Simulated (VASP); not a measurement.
# A VASP study of NiO (PBEsol + U): structure first, properties next, part 2 of 10

Aim: relax NiO, then compute properties on the relaxed cell. The start is a cell from a database of measured crystal structures.

VASP 6.6.1, plane waves and PAW; the level of theory is named at each step.

So far, gap on the k-mesh (eV): step 2 (magnetic order: ferromagnetic) 1.70.

**3. Magnetic order: antiferromagnetic, q = (0, 0, 1/2)**

This step: PBEsol, DFT+U (Ni d 5 eV), spin-polarised from an antiferromagnetic start; plane waves and PAW (Ni, O) (VASP 6.6.1).

System of this step: NiO. It takes space group Fm-3m (No. 225, cubic). The conventional cell has a = 4.172 Å, b = 4.172 Å, c = 4.172 Å, α = 90.00°, β = 90.00°, γ = 90.00°. Nearest to Ni lie 6 O at 2.09 Å. Nearest to O lie 6 Ni at 2.09 Å. Farther neighbours and most contacts between anions are not listed.

Next, a pattern with opposite moments, which needs a doubled cell; q is given in the reciprocal vectors of the primitive cell.

The input, INCAR:

```
SYSTEM = NiO
PREC = Accurate
ENCUT = 520
EDIFF = 1E-06
NELM = 100
ISMEAR = 0
SIGMA = 0.05
LREAL = .FALSE.
ALGO = Normal
GGA = PS
NBANDS = 24
ISPIN = 2
MAGMOM = 1 -1 0 0
LDAU = .TRUE.
LDAUTYPE = 2
LDAUL = 2 -1
LDAUU = 5 0
LDAUJ = 0 0
LDAUPRINT = 1
LASPH = .TRUE.
LMAXMIX = 4
LORBIT = 11
LWAVE = .FALSE.
LCHARG = .FALSE.
KPAR = 4
ISIF = 2
```

The input, POSCAR:

```
NiO
1.0
    0.0000000000      2.0859016414      2.0859016414
    2.0859016414      0.0000000000      2.0859016414
    4.1718032828      4.1718032828      0.0000000000
Ni O
2 2
Direct
    0.0000000000      0.0000000000      0.0000000000
    0.0000000000      0.0000000000      0.5000000000
    0.5000000000      0.5000000000      0.2500000000
    0.5000000000      0.5000000000      0.7500000000
```

The input, KPOINTS:

```
Automatic mesh
0
Gamma
9 9 9
0 0 0
```

Potentials, in the order of the species: Ni and O (PBE family, release 64).

On the command line:

```bash
> mpirun -np 4 vasp_std
```

Log:

```text
[banner, memory and clock lines left out]
running    4 mpi-ranks, on    1 nodes
 distrk:  each k-point on    1 cores,    4 groups
 distr:  one band on    1 cores,    1 groups

 POSCAR found type information on POSCAR NiO
 POSCAR found :  2 types and       4 ions
 [... a notice as in an earlier step ...]

 LDA part: xc-table for (Slater+PW92), standard interpolation
 POSCAR, INCAR and KPOINTS ok, starting setup
 FFT: planning ... GRIDC
 FFT: planning ... GRID_SOFT
 FFT: planning ... GRID
 WAVECAR not read
 entering main loop
       N       E                     dE             d eps       ncg     rms          rms(c)
DAV:   1     0.244984234936E+03    0.24498E+03   -0.15308E+04  8400   0.178E+03
DAV:   2     0.130061206917E+01   -0.24368E+03   -0.22178E+03  8784   0.359E+02
DAV:   3    -0.215726783949E+02   -0.22873E+02   -0.22031E+02  9416   0.128E+02
DAV:   4    -0.219550075731E+02   -0.38233E+00   -0.38188E+00  9096   0.168E+01
DAV:   5    -0.219637994179E+02   -0.87918E-02   -0.87916E-02  9728   0.246E+00    0.215E+01
DAV:   6    -0.216237560181E+02    0.34004E+00   -0.18497E+01 11904   0.997E+01    0.222E+01
DAV:   7    -0.222645596956E+02   -0.64080E+00   -0.38182E+00 10024   0.381E+01    0.114E+01
DAV:   8    -0.224723575769E+02   -0.20780E+00   -0.65890E-01 11472   0.117E+01    0.812E+00
DAV:   9    -0.225352248928E+02   -0.62867E-01   -0.92865E-02 10376   0.127E+01    0.109E+00
DAV:  10    -0.225435505609E+02   -0.83257E-02   -0.54004E-02 12032   0.319E+00    0.487E-01
DAV:  11    -0.225448990885E+02   -0.13485E-02   -0.72393E-03  9296   0.191E+00    0.155E-01
DAV:  12    -0.225452163212E+02   -0.31723E-03   -0.10898E-03  9504   0.406E-01    0.822E-02
DAV:  13    -0.225453056616E+02   -0.89340E-04   -0.20972E-04 11728   0.243E-01    0.261E-02
DAV:  14    -0.225453178794E+02   -0.12218E-04   -0.58874E-05  9056   0.816E-02    0.154E-02
DAV:  15    -0.225453188284E+02   -0.94899E-06   -0.27544E-06  8136   0.229E-02
   1 F= -.22545319E+02 E0= -.22545319E+02  d E =-.452850E-12  mag=    -0.0000
```

Wall time 19 s (4 MPI ranks of Intel Xeon 6975P-C (Granite Rapids), shared host); peak memory 1 GiB.

Parts of OUTCAR (step 3):

```text
  LATTYP: Found a trigonal (rhomboedric) cell.
 ALAT       =     5.1093946751
 COS(alpha) =     0.8333333333

 Subroutine GETGRP returns: Found 12 space group operations
 (whereof 12 operations were pure point group operations)

The static configuration has the point symmetry D_3d.

 Found     85 irreducible k-points:

   k-points           NKPTS =     85   k-points in BZ     NKDIM =     85   number of bands    NBANDS=     24

   dimension x,y,z NGX =    24 NGY =   24 NGZ =   48
   dimension x,y,z NGXF=    48 NGYF=   48 NGZF=   96

   ENCUT  =  520.0 eV  38.22 Ry    6.18 a.u.   5.48  5.48 10.97*2*pi/ulx,y,z

   NELECT =      32.0000    total number of electrons

atom =   1  type =  1  l = 2

 onsite density matrix

spin component  1

  0.9796 -0.0000  0.0000 -0.0000  0.0000
 -0.0000  0.9796  0.0000  0.0000 -0.0000
  0.0000  0.0000  1.0232  0.0000 -0.0000
 -0.0000  0.0000  0.0000  0.9796  0.0000
  0.0000 -0.0000 -0.0000  0.0000  1.0232

spin component  2

  0.9769 -0.0000  0.0007 -0.0000 -0.0000
 -0.0000  0.9769  0.0003  0.0000 -0.0006
  0.0007  0.0003  0.1854  0.0003 -0.0000
 -0.0000  0.0000  0.0003  0.9769  0.0006
 -0.0000 -0.0006 -0.0000  0.0006  0.1854

 occupancies and eigenvectors

  o =  0.1854  v =  0.0000  0.0000  0.0000  0.0000  0.0000 -0.0000  0.0007  0.0121 -0.0007  0.9999      0.0000  0.0000  0.0000  0.0000  0.0000  0.0000  0.0000  0.0000  0.0000  0.0000
  o =  0.1854  v =  0.0000  0.0000  0.0000  0.0000  0.0000 -0.0009 -0.0004  0.9999 -0.0004 -0.0121      0.0000  0.0000  0.0000  0.0000  0.0000  0.0000  0.0000  0.0000  0.0000  0.0000
  o =  0.9768  v =  0.0000  0.0000  0.0000  0.0000  0.0000 -0.7716 -0.1545 -0.0010 -0.6171 -0.0003      0.0000  0.0000  0.0000  0.0000  0.0000  0.0000  0.0000  0.0000  0.0000  0.0000
  o =  0.9768  v =  0.0000  0.0000  0.0000  0.0000  0.0000 -0.2671 -0.8017 -0.0003  0.5347  0.0010      0.0000  0.0000  0.0000  0.0000  0.0000  0.0000  0.0000  0.0000  0.0000  0.0000
  o =  0.9769  v =  0.0000  0.0000  0.0000  0.0000  0.0000 -0.5774  0.5774  0.0000  0.5774  0.0000      0.0000  0.0000  0.0000  0.0000  0.0000  0.0000  0.0000  0.0000  0.0000  0.0000
  o =  0.9795  v =  0.3057  0.8085 -0.0000 -0.5029  0.0001  0.0000  0.0000  0.0000  0.0000  0.0000      0.0000  0.0000  0.0000  0.0000  0.0000  0.0000  0.0000  0.0000  0.0000  0.0000
  o =  0.9795  v = -0.7571 -0.1139  0.0001 -0.6433  0.0000  0.0000  0.0000  0.0000  0.0000  0.0000      0.0000  0.0000  0.0000  0.0000  0.0000  0.0000  0.0000  0.0000  0.0000  0.0000
  o =  0.9796  v =  0.5774 -0.5774  0.0000 -0.5774  0.0000  0.0000  0.0000  0.0000  0.0000  0.0000      0.0000  0.0000  0.0000  0.0000  0.0000  0.0000  0.0000  0.0000  0.0000  0.0000
  o =  1.0232  v = -0.0001 -0.0000 -1.0000 -0.0000 -0.0000  0.0000  0.0000  0.0000  0.0000  0.0000      0.0000  0.0000  0.0000  0.0000  0.0000  0.0000  0.0000  0.0000  0.0000  0.0000
  o =  1.0232  v =  0.0000 -0.0001 -0.0000  0.0001  1.0000  0.0000  0.0000  0.0000  0.0000  0.0000      0.0000  0.0000  0.0000  0.0000  0.0000  0.0000  0.0000  0.0000  0.0000  0.0000

atom =   2  type =  1  l = 2

 onsite density matrix

spin component  1

spin component  2

 occupancies and eigenvectors

  o =  0.1854  v = -0.0009 -0.0004  0.9991 -0.0005  0.0423  0.0000  0.0000  0.0000  0.0000  0.0000      0.0000  0.0000  0.0000  0.0000  0.0000  0.0000  0.0000  0.0000  0.0000  0.0000
  o =  0.1854  v = -0.0000 -0.0008  0.0423  0.0007 -0.9991  0.0000  0.0000  0.0000  0.0000  0.0000      0.0000  0.0000  0.0000  0.0000  0.0000  0.0000  0.0000  0.0000  0.0000  0.0000
  o =  0.9768  v = -0.1193  0.6399 -0.0002 -0.7592 -0.0010  0.0000  0.0000  0.0000  0.0000  0.0000      0.0000  0.0000  0.0000  0.0000  0.0000  0.0000  0.0000  0.0000  0.0000  0.0000
  o =  0.9768  v =  0.8077  0.5072  0.0010  0.3005 -0.0002  0.0000  0.0000  0.0000  0.0000  0.0000      0.0000  0.0000  0.0000  0.0000  0.0000  0.0000  0.0000  0.0000  0.0000  0.0000
  o =  0.9769  v = -0.5774  0.5774 -0.0000  0.5774 -0.0000  0.0000  0.0000  0.0000  0.0000  0.0000      0.0000  0.0000  0.0000  0.0000  0.0000  0.0000  0.0000  0.0000  0.0000  0.0000
  o =  0.9795  v =  0.0000  0.0000  0.0000  0.0000  0.0000 -0.8165 -0.4082  0.0001 -0.4082  0.0000      0.0000  0.0000  0.0000  0.0000  0.0000  0.0000  0.0000  0.0000  0.0000  0.0000
  o =  0.9795  v =  0.0000  0.0000  0.0000  0.0000  0.0000  0.0000 -0.7071  0.0000  0.7071 -0.0001      0.0000  0.0000  0.0000  0.0000  0.0000  0.0000  0.0000  0.0000  0.0000  0.0000
  o =  0.9796  v =  0.0000  0.0000  0.0000  0.0000  0.0000  0.5774 -0.5774 -0.0000 -0.5774  0.0000      0.0000  0.0000  0.0000  0.0000  0.0000  0.0000  0.0000  0.0000  0.0000  0.0000
  o =  1.0232  v =  0.0000  0.0000  0.0000  0.0000  0.0000 -0.0001 -0.0000 -1.0000 -0.0000 -0.0000      0.0000  0.0000  0.0000  0.0000  0.0000  0.0000  0.0000  0.0000  0.0000  0.0000
  o =  1.0232  v =  0.0000  0.0000  0.0000  0.0000  0.0000  0.0000 -0.0001 -0.0000  0.0001  1.0000      0.0000  0.0000  0.0000  0.0000  0.0000  0.0000  0.0000  0.0000  0.0000  0.0000

 E-fermi :   6.4946

 spin component 1
 k-point     1 :       0.0000    0.0000    0.0000
  band No.  band energies     occupation
    ...
     12       5.2627      1.00000
     13       5.2627      1.00000
     14       5.2677      1.00000
     15       5.4579      1.00000
     16       5.4581      1.00000
     17       9.5096      0.00000
     18      10.0409      0.00000
     19      10.0411      0.00000
     20      13.3708      0.00000
     21      17.9946      0.00000
    ...

 k-point     2 :       0.1111    0.0000    0.0000
  band No.  band energies     occupation
    ...
     12       4.7998      1.00000
     13       4.8149      1.00000
     14       4.8962      1.00000
     15       5.8117      1.00000
     16       5.9194      1.00000
     17       9.8610      0.00000
     18       9.9379      0.00000
     19      10.3745      0.00000
     20      14.1132      0.00000
     21      17.8231      0.00000
    ...

 k-point     3 :       0.2222    0.0000    0.0000
  band No.  band energies     occupation
    ...
     12       4.4454      1.00000
     13       4.6047      1.00000
     14       4.7349      1.00000
     15       5.9332      1.00000
     16       6.1397      1.00000
     17       9.8225      0.00000
     18       9.8387      0.00000
     19      11.9071      0.00000
     20      15.3019      0.00000
     21      17.4870      0.00000
    ...

 k-point     4 :       0.3333    0.0000    0.0000
  band No.  band energies     occupation
    ...
     12       4.2687      1.00000
     13       4.4433      1.00000
     14       4.7609      1.00000
     15       5.8466      1.00000
     16       5.9240      1.00000
     17       9.9739      0.00000
     18      10.0779      0.00000
     19      13.0370      0.00000
     20      14.9597      0.00000
     21      18.0690      0.00000
    ...

  Total       -1.8687411     -1.8687411     -1.8687411     -0.0247786      0.0247786      0.0247786
  in kB      -82.4742260    -82.4742260    -82.4742260     -1.0935684      1.0935684      1.0935684
  external PRESSURE =     -82.4742260 kB  Pullay stress =       0.0000000 kB

  energy-cutoff  :      520.00
  volume of cell :       36.30
      direct lattice vectors                 reciprocal lattice vectors
     0.000000000  2.085901641  2.085901641    -0.239704495  0.239704495  0.239704495
     2.085901641  0.000000000  2.085901641     0.239704495 -0.239704495  0.239704495
     4.171803283  4.171803283  0.000000000     0.119852248  0.119852248 -0.119852248

 POSITION                                       TOTAL-FORCE (eV/Angst)
 -----------------------------------------------------------------------------------
      0.00000      0.00000      0.00000         0.000000      0.000000      0.000000
      2.08590      2.08590      0.00000         0.000000      0.000000      0.000000
      2.08590      2.08590      2.08590         0.000000      0.000000     -0.000000
      4.17180      4.17180      2.08590        -0.000000     -0.000000      0.000000
 -----------------------------------------------------------------------------------
    total drift:                                0.000000     -0.000000     -0.000000

  FREE ENERGIE OF THE ION-ELECTRON SYSTEM (eV)
  ---------------------------------------------------
  free  energy   TOTEN  =       -22.5453188284 eV

  energy  without entropy=      -22.5453188284  energy(sigma->0) =      -22.54531883

 total charge
# of ion       s       p       d       tot
------------------------------------------
    1        0.345   0.427   8.259   9.030
    2        0.345   0.427   8.259   9.030
    3        1.546   3.439   0.000   4.985
    4        1.546   3.439   0.000   4.985
--------------------------------------------------
tot          3.781   7.732  16.517  28.030

 magnetization (x)
# of ion       s       p       d       tot
------------------------------------------
    1       -0.004  -0.008   1.683   1.670
    2        0.004   0.008  -1.683  -1.670
    3        0.000   0.000   0.000   0.000
    4        0.000   0.000   0.000   0.000
--------------------------------------------------
tot          0.000   0.000   0.000   0.000

[... 6 further parts left out ...]
```

At this level the cell is under a tension of 8.2 GPa, so at these settings it is away from equilibrium.

Numbers from this step:

```yaml
electrons: 32
bands: 24
irreducible_k_points: 85
symmetry_operations: 12
free_energy_toten: -22.55 eV
fermi_energy: 6.495 eV
pressure: -8.247 GPa
valence_top_at_k: 0, 0, 0.4444
conduction_bottom_at_k: 0.2222, 0.2222, 0
least_direct_gap_at_k: -0.1111, 0, 0.3333
gap_on_the_k_mesh: 2.970 eV
least_direct_gap_on_the_k_mesh: 3.402 eV
```

Spin moment in the PAW sphere by atom:

```tsv
atom	spin moment in the PAW sphere (μB)
Ni1	1.67
Ni2	-1.67
O3	0.00
O4	0.00
```

The energy lies -56.0 meV an atom from the first pattern. The run ends antiferromagnetic with a largest moment of 1.67 μB, and the mesh shows a gap of 2.97 eV.

(Part 2 of 10 ends here.)

[Lines on the potential files, build, host, timing and source positions are cut from VASP's logs without a mark.]

[Logs are printed without paths, hosts, clocks, repeated set-up lines and the standing remarks that a program may print on its own settings, such as how far it seeks lower states.]

[Hosts, paths, dates, database ids (printed as entryN), source tags and the programs' standing remarks are cut or masked in the printed files.]

[A measured line is paired with the nearest computed mode of its activity, which favours agreement.]

[In band tables of VASP the shares of atoms and orbitals are scaled to a sum of 1 inside the atoms' spheres.]
